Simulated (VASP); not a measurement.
Level of theory: PBE GGA + U (Dudarev), VASP's PBE PAW potentials (set 64) (plane waves; VASP 6.6.1).

A VASP calculation is set up with these files.

### KPOINTS
```
Automatic mesh
0
Gamma
9 9 5
0 0 0
```

### INCAR
```
! general
SYSTEM   =MnAs
PREC     =Accurate
ENCUT    =400   ! plane-wave cut-off (eV)
LREAL    =F   ! projection in real space or not
LASPH    =T

! electronic loop
EDIFF    =1E-6   ! SCF stop (eV)
NELM     =100
ALGO     =Normal   ! blocked Davidson
LMAXMIX  =2

! smearing
ISMEAR   =1
SIGMA    =0.1   ! width (eV)

! functional
GGA      =PE   ! PBE

! spin
ISPIN    =2   ! spin-polarised
MAGMOM   =2*3.6 2*0.0

! DFT+U
LDAU     =T
LDAUTYPE =2   ! Dudarev
LDAUL    =2 -1
LDAUU    =5.0 0
LDAUJ    =0 0
LDAUPRINT=1

! ions
ISIF     =2

! output
LWAVE    =F
LCHARG   =F
LORBIT   =10
```

**POSCAR**
```
MnAs
3.7230750
  0.4862864702  -0.8737994803   0.0000000000
  0.4862864702   0.8737994803   0.0000000000
  0.0000000000   0.0000000000   1.5308517825
Mn As
2 2
Cart
  0.0000000000   0.0000000000   0.7654258912
  0.0000000000   0.0000000000   0.0000000000
  0.4862864702   0.2912670760   0.3827129456
  0.5114906979  -0.2912670760   1.1481388368
```

POTCAR, in this order: Mn_pv As (PBE.64 set). Program: vasp_std.

What VASP printed:

**OUTCAR**
```
 ion  position               nearest neighbor table
   1  0.000  0.000  0.500-   4 2.48   3 2.55   3 2.55   3 2.59   4 2.60   4 2.61   2 2.85   2 2.85
  LATTYP: Found a base centered orthorhombic cell.
 ALAT       =     3.6209620000
 B/A-ratio  =     1.7968821545
 C/A-ratio  =     1.5740225940
 Subroutine PRICEL returns:
 Original cell was already a primitive cell.
 Subroutine GETGRP returns: Found  2 space group operations
The static configuration has the point symmetry C_1 .
 The point group associated with its full space group is C_1h.
The dynamic configuration has the point symmetry C_1 .
The overall configuration has the point symmetry C_1 .
 Subroutine INISYM returns: Found  2 space group operations
 Subroutine IBZKPT returns following result:
 Found    123 irreducible k-points:

 Following reciprocal coordinates:
            Coordinates               Weight
  0.000000  0.000000  0.000000      1.000000
  0.111111  0.000000  0.000000      2.000000
  0.000000  0.111111  0.000000      2.000000
  0.222222  0.000000  0.000000      2.000000
  0.000000  0.222222  0.000000      2.000000
  0.333333  0.000000  0.000000      2.000000
  0.000000  0.333333  0.000000      2.000000
  0.444444  0.000000  0.000000      2.000000
  0.000000  0.444444  0.000000      2.000000
  0.111111  0.111111  0.000000      2.000000
  0.222222  0.111111  0.000000      2.000000
  0.111111  0.222222  0.000000      2.000000
  0.333333  0.111111  0.000000      2.000000
  0.111111  0.333333  0.000000      2.000000
  0.444444  0.111111  0.000000      2.000000
  0.111111  0.444444  0.000000      2.000000
 -0.444444  0.111111  0.000000      2.000000
  0.111111 -0.444444  0.000000      2.000000
 -0.333333  0.111111  0.000000      2.000000
  0.111111 -0.333333  0.000000      2.000000
 -0.222222  0.111111  0.000000      2.000000
...
```

**OSZICAR**
```
       N       E                     dE             d eps       ncg     rms          rms(c)
DAV:   1     0.302681032208E+03    0.30268E+03   -0.17424E+04 14320   0.123E+03
DAV:   2    -0.436121477449E+01   -0.30704E+03   -0.29477E+03 13010   0.368E+02
DAV:   3    -0.214528140810E+02   -0.17092E+02   -0.16671E+02 14776   0.939E+01
DAV:   4    -0.218073204993E+02   -0.35451E+00   -0.35337E+00 14106   0.129E+01
DAV:   5    -0.218118819068E+02   -0.45614E-02   -0.45598E-02 14536   0.170E+00    0.159E+01
DAV:   6    -0.230035723223E+02   -0.11917E+01   -0.28767E+01 13446   0.571E+01    0.202E+01
DAV:   7    -0.229162474354E+02    0.87325E-01   -0.38211E+00 13350   0.215E+01    0.851E+00
DAV:   8    -0.229063123856E+02    0.99350E-02   -0.53007E-01 14892   0.717E+00    0.470E+00
DAV:   9    -0.228962814818E+02    0.10031E-01   -0.99526E-02 14020   0.241E+00    0.122E+00
DAV:  10    -0.228997112606E+02   -0.34298E-02   -0.51291E-02 14114   0.211E+00    0.281E-01
DAV:  11    -0.229010694937E+02   -0.13582E-02   -0.33949E-03 13448   0.494E-01    0.105E-01
DAV:  12    -0.229010436835E+02    0.25810E-04   -0.16986E-04 14632   0.124E-01    0.423E-02
DAV:  13    -0.229010289561E+02    0.14727E-04   -0.14105E-04 13434   0.612E-02    0.312E-02
DAV:  14    -0.229010361287E+02   -0.71726E-05   -0.98612E-06 14148   0.265E-02    0.141E-02
DAV:  15    -0.229010356851E+02    0.44359E-06   -0.47755E-06 13060   0.126E-02
   1 F= -.22901036E+02 E0= -.22901245E+02  d E =0.626639E-03  mag=     8.0179
```

OUTCAR:
```
------------------------ aborting loop because EDIFF is reached ----------------------------------------
  FORCE on cell =-STRESS in cart. coord.  units (eV):
  Direction    XX          YY          ZZ          XY          YZ          ZX
  --------------------------------------------------------------------------------------
  Total        7.5011926      5.7497331      7.5432524      0.6917886      0.0000000      0.0000000
  in kB      179.0063497    137.2100131    180.0100523     16.5086482      0.0000000      0.0000000
  external PRESSURE =     165.4088051 kB  Pullay stress =       0.0000000 kB
  volume of cell :       67.14
      direct lattice vectors                 reciprocal lattice vectors
     1.810481000 -3.253221000  0.000000000     0.276169703 -0.153693831  0.000000000
     1.810481000  3.253221000  0.000000000     0.276169703  0.153693831  0.000000000
     0.000000000  0.000000000  5.699476000     0.000000000  0.000000000  0.175454726
 POSITION                                       TOTAL-FORCE (eV/Angst)
 -----------------------------------------------------------------------------------
      0.00000      0.00000      2.84974         0.397211      0.039427     -0.049787
      0.00000      0.00000      0.00000         0.397211      0.039427      0.049787
      1.81048      1.08441      1.42487         0.011613      0.249249      0.000000
      1.90432     -1.08441      4.27461        -0.806035     -0.328104      0.000000
 -----------------------------------------------------------------------------------
    total drift:                                0.000142      0.000016      0.000000
  FREE ENERGIE OF THE ION-ELECTRON SYSTEM (eV)
  ---------------------------------------------------
  free  energy   TOTEN  =       -22.9010356851 eV

  energy  without entropy=      -22.9016623236  energy(sigma->0) =      -22.90124456

 total charge

# of ion       s       p       d       tot
------------------------------------------
    1        0.299   6.277   4.956  11.532
    2        0.299   6.277   4.956  11.532
    3        1.243   1.598   0.039   2.879
    4        1.243   1.599   0.039   2.881
--------------------------------------------------
tot          3.083  15.751   9.989  28.823

 magnetization (x)

# of ion       s       p       d       tot
------------------------------------------
    1        0.045   0.036   4.138   4.219
    2        0.045   0.036   4.138   4.219
    3        0.017  -0.260   0.010  -0.232
    4        0.017  -0.260   0.011  -0.233
--------------------------------------------------
tot          0.124  -0.448   8.297   7.974
```
(Selected blocks of OUTCAR.)

The moments were started parallel, and other spin orders were not tried in this run.

The compound is MnAs in the NiAs type structure. The cell was not relaxed at this level, atoms are displaced from their ideal sites. The run is one of a series of settings (LDAU = .TRUE., LDAUJ = 0 0, LDAUL = 2 -1, LDAUTYPE = 2, LDAUU = 5.0 0, LMAXMIX = 2 against the base run), some of them coarse on purpose.
